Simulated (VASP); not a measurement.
OSZICAR of a VASP run on Se (trig):

### OSZICAR
```
...
RMM:  12    -0.823256576791E+01    0.69658E-08    0.12884E-08  1212   0.459E-05
 Linear response to external field (no local field effect), progress :
  Direction:   2
       N       E                     dE             d eps       ncg     rms          rms(c)
RMM:   1    -0.514990385232E+01   -0.51499E+01   -0.38318E+01  7172   0.668E+00
RMM:   2    -0.799189850822E+01   -0.28420E+01   -0.52754E-02  5495   0.144E+00
RMM:   3    -0.800302400339E+01   -0.11125E-01   -0.45541E-03  5468   0.193E-01
RMM:   4    -0.800332433984E+01   -0.30034E-03   -0.21947E-04  5664   0.375E-02
RMM:   5    -0.800332590030E+01   -0.15605E-05    0.27424E-05  5365   0.674E-03
RMM:   6    -0.800333034295E+01   -0.44426E-05   -0.25482E-06  4805   0.142E-03
RMM:   7    -0.800332969961E+01    0.64333E-06    0.36678E-06  3371   0.314E-04
RMM:   8    -0.800333032803E+01   -0.62842E-06   -0.50640E-06  2947   0.978E-05
RMM:   9    -0.800333020598E+01    0.12205E-06    0.37779E-07  2686   0.563E-05
RMM:  10    -0.800333016398E+01    0.42006E-07   -0.10813E-06  2381   0.459E-05
RMM:  11    -0.800333017323E+01   -0.92515E-08   -0.10308E-06  1904   0.458E-05
RMM:  12    -0.800333017283E+01    0.39871E-09   -0.17755E-07  1267   0.457E-05
RMM:  13    -0.800333017230E+01    0.52822E-09   -0.70569E-09   936   0.457E-05
 Linear response to external field (no local field effect), progress :
  Direction:   3
       N       E                     dE             d eps       ncg     rms          rms(c)
RMM:   1    -0.697106246032E+01   -0.69711E+01   -0.54314E+01  7101   0.721E+00
RMM:   2    -0.769051710837E+01   -0.71945E+00   -0.16190E-01  5479   0.158E+00
RMM:   3    -0.769651174001E+01   -0.59946E-02   -0.63003E-03  5430   0.223E-01
RMM:   4    -0.769671616993E+01   -0.20443E-03   -0.30148E-04  5623   0.419E-02
RMM:   5    -0.769672363251E+01   -0.74626E-05   -0.20610E-05  5454   0.786E-03
RMM:   6    -0.769672370955E+01   -0.77035E-07   -0.21681E-06  4876   0.166E-03
RMM:   7    -0.769672365706E+01    0.52490E-07   -0.79132E-07  3372   0.376E-04
RMM:   8    -0.769672363037E+01    0.26681E-07   -0.30545E-06  2848   0.112E-04
RMM:   9    -0.769672363488E+01   -0.45098E-08   -0.94230E-06  2678   0.589E-05
RMM:  10    -0.769672361592E+01    0.18964E-07    0.14844E-07  2339   0.447E-05
RMM:  11    -0.769672359770E+01    0.18220E-07    0.46146E-08  1936   0.438E-05
RMM:  12    -0.769672359777E+01   -0.66634E-10   -0.14114E-08  1266   0.438E-05
 Linear response to external field, progress :
  Direction:   1
       N       E                     dE             d eps       ncg     rms          rms(c)
RMM:   1    -0.523212420045E+01   -0.52321E+01   -0.39961E+01 17433   0.633E+00
RMM:   2    -0.810662762171E+01   -0.28745E+01   -0.61612E-02 13419   0.138E+00    0.556E+00
RMM:   3    -0.767729390586E+01    0.42933E+00   -0.88493E-01 13171   0.423E+00    0.282E+00
RMM:   4    -0.769270415995E+01   -0.15410E-01   -0.41842E-02 13503   0.110E+00    0.154E+00
RMM:   5    -0.776823182456E+01   -0.75528E-01   -0.23915E-02 13477   0.847E-01    0.181E-01
RMM:   6    -0.778154319132E+01   -0.13311E-01   -0.49836E-03 14078   0.177E-01    0.407E-02
RMM:   7    -0.778090354669E+01    0.63964E-03   -0.63177E-04 14267   0.505E-02    0.167E-02
RMM:   8    -0.778146522401E+01   -0.56168E-03   -0.11250E-04 14599   0.149E-02    0.269E-03
RMM:   9    -0.778151738387E+01   -0.52160E-04   -0.19748E-05 15102   0.362E-03    0.126E-03
RMM:  10    -0.778155555786E+01   -0.38174E-04    0.14569E-05 15705   0.130E-03    0.176E-04
RMM:  11    -0.778156567861E+01   -0.10121E-04    0.61733E-06 16845   0.384E-04    0.976E-05
RMM:  12    -0.778156392104E+01    0.17576E-05    0.17213E-05 17695   0.214E-04    0.153E-05
RMM:  13    -0.778156369578E+01    0.22526E-06    0.20040E-05 14716   0.177E-04    0.563E-06
 Linear response to external field, progress :
  Direction:   2
       N       E                     dE             d eps       ncg     rms          rms(c)
RMM:   1    -0.522145581798E+01   -0.52215E+01   -0.39854E+01 31545   0.632E+00
RMM:   2    -0.810645497505E+01   -0.28850E+01   -0.63571E-02 24319   0.139E+00    0.556E+00
RMM:   3    -0.767681467349E+01    0.42964E+00   -0.88015E-01 23959   0.423E+00    0.282E+00
RMM:   4    -0.769262430808E+01   -0.15810E-01   -0.40768E-02 24539   0.110E+00    0.154E+00
RMM:   5    -0.776820931340E+01   -0.75585E-01   -0.21823E-02 24457   0.847E-01    0.178E-01
RMM:   6    -0.778154512814E+01   -0.13336E-01   -0.17522E-03 25504   0.179E-01    0.404E-02
RMM:   7    -0.778101233755E+01    0.53279E-03   -0.97267E-04 25799   0.508E-02    0.169E-02
RMM:   8    -0.778150649730E+01   -0.49416E-03   -0.65303E-04 26449   0.152E-02    0.266E-03
RMM:   9    -0.778155142207E+01   -0.44925E-04   -0.13537E-04 27475   0.387E-03    0.139E-03
RMM:  10    -0.778157704540E+01   -0.25623E-04   -0.11613E-04 28847   0.133E-03    0.169E-04
RMM:  11    -0.778158811537E+01   -0.11070E-04   -0.39024E-05 31404   0.406E-04    0.954E-05
RMM:  12    -0.778158217821E+01    0.59372E-05    0.27630E-05 33309   0.252E-04    0.166E-05
RMM:  13    -0.778158457412E+01   -0.23959E-05   -0.53102E-06 28087   0.214E-04    0.638E-06
 Linear response to external field, progress :
  Direction:   3
       N       E                     dE             d eps       ncg     rms          rms(c)
RMM:   1    -0.697103722831E+01   -0.69710E+01   -0.54314E+01 10918   0.721E+00
RMM:   2    -0.769050155614E+01   -0.71946E+00   -0.16185E-01  8464   0.158E+00    0.400E+00
RMM:   3    -0.744362715875E+01    0.24687E+00   -0.20861E-01  8443   0.264E+00    0.202E+00
RMM:   4    -0.754852265794E+01   -0.10490E+00   -0.14934E-01  8384   0.233E+00    0.292E-01
RMM:   5    -0.758070689044E+01   -0.32184E-01   -0.54775E-03  8645   0.465E-01    0.492E-02
RMM:   6    -0.758422196988E+01   -0.35151E-02   -0.47159E-04  8883   0.554E-02    0.324E-02
RMM:   7    -0.758552977876E+01   -0.13078E-02   -0.16135E-04  8789   0.242E-02    0.324E-03
RMM:   8    -0.758588767260E+01   -0.35789E-03   -0.10574E-04  8818   0.407E-03    0.156E-03
RMM:   9    -0.758591081023E+01   -0.23138E-04   -0.57092E-05  9362   0.128E-03    0.144E-04
RMM:  10    -0.758591181600E+01   -0.10058E-05   -0.13362E-05  8712   0.295E-04    0.412E-05
RMM:  11    -0.758590790178E+01    0.39142E-05   -0.36059E-06  7167   0.113E-04    0.803E-06
 Linear response DOF=           2
 Linear response progress:
  Degree of freedom:   1/  2
       N       E                     dE             d eps       ncg     rms          rms(c)
RMM:   1    -0.818615223129E-01   -0.81862E-01    0.31597E-02 33379   0.177E+00
RMM:   2    -0.792864317154E-01    0.25751E-02   -0.34124E-03 23120   0.362E-01    0.860E-02
RMM:   3    -0.790877298154E-01    0.19870E-03   -0.12210E-04 24412   0.598E-02    0.482E-02
RMM:   4    -0.789793308740E-01    0.10840E-03   -0.60296E-05 24698   0.452E-02    0.820E-03
RMM:   5    -0.790024746504E-01   -0.23144E-04   -0.38024E-06 25865   0.781E-03    0.212E-03
RMM:   6    -0.790101733078E-01   -0.76987E-05    0.19443E-06 25387   0.221E-03    0.627E-04
RMM:   7    -0.790097933319E-01    0.37998E-06    0.36387E-06 25847   0.578E-04    0.201E-04
RMM:   8    -0.790094028454E-01    0.39049E-06    0.79974E-07 26423   0.184E-04    0.421E-05
RMM:   9    -0.790094269686E-01   -0.24123E-07    0.62956E-08 30526   0.476E-05    0.117E-05
RMM:  10    -0.790094211840E-01    0.57846E-08    0.21888E-08 35330   0.203E-05    0.303E-06
 Linear response progress:
  Degree of freedom:   2/  2
       N       E                     dE             d eps       ncg     rms          rms(c)
RMM:   1    -0.940132310145E-01   -0.94013E-01    0.43941E-02 35065   0.183E+00
RMM:   2    -0.892538156783E-01    0.47594E-02   -0.44290E-03 23091   0.432E-01    0.159E-01
RMM:   3    -0.890070410804E-01    0.24677E-03   -0.51558E-04 24124   0.104E-01    0.880E-02
RMM:   4    -0.889840751980E-01    0.22966E-04   -0.17508E-05 24701   0.294E-02    0.488E-02
RMM:   5    -0.889922354475E-01   -0.81602E-05   -0.68652E-06 24805   0.241E-02    0.412E-03
RMM:   6    -0.889894465700E-01    0.27889E-05   -0.69020E-06 25359   0.500E-03    0.849E-04
RMM:   7    -0.889896957518E-01   -0.24918E-06   -0.61326E-06 25630   0.120E-03    0.279E-04
RMM:   8    -0.889907539264E-01   -0.10582E-05   -0.15069E-06 26032   0.380E-04    0.613E-05
RMM:   9    -0.889907717947E-01   -0.17868E-07   -0.15844E-06 29778   0.983E-05    0.295E-05
RMM:  10    -0.889907820465E-01   -0.10252E-07   -0.18029E-06 34689   0.484E-05    0.462E-06
RMM:  11    -0.889907967187E-01   -0.14672E-07   -0.14901E-06 36609   0.297E-05    0.197E-06
RMM:  12    -0.889908071953E-01   -0.10477E-07   -0.15050E-06 35491   0.277E-05    0.870E-07
RMM:  13    -0.889908081649E-01   -0.96965E-09   -0.14803E-06 32669   0.273E-05    0.242E-07
RMM:  14    -0.889908081933E-01   -0.28393E-10   -0.14957E-06 31888   0.273E-05    0.954E-08
 Linear response finished
```

### Question
Which electronic solver shows in the log?

### Answer
It is RMM-DIIS, which VASP uses for these linear-response cycles even though the INCAR had ALGO = Normal. That setting picks blocked Davidson for the ground state, which isn't in this part of the log.

### Question
Did the response cycles shown end before the step limit, and is their E the crystal's total energy?

### Answer
They all ended before the limit, and the linear response finished. Their E belongs to the response to a field or a displacement, and isn't the total energy. The run had EDIFF = 1E-8, NELM = 100 (LDA (Ceperley-Alder, Perdew-Zunger), plane waves, VASP's LDA PAW potentials (set 64)).

The crystal is elemental Se in the trigonal structure. It was relaxed first, which changed the volume by -15 %.
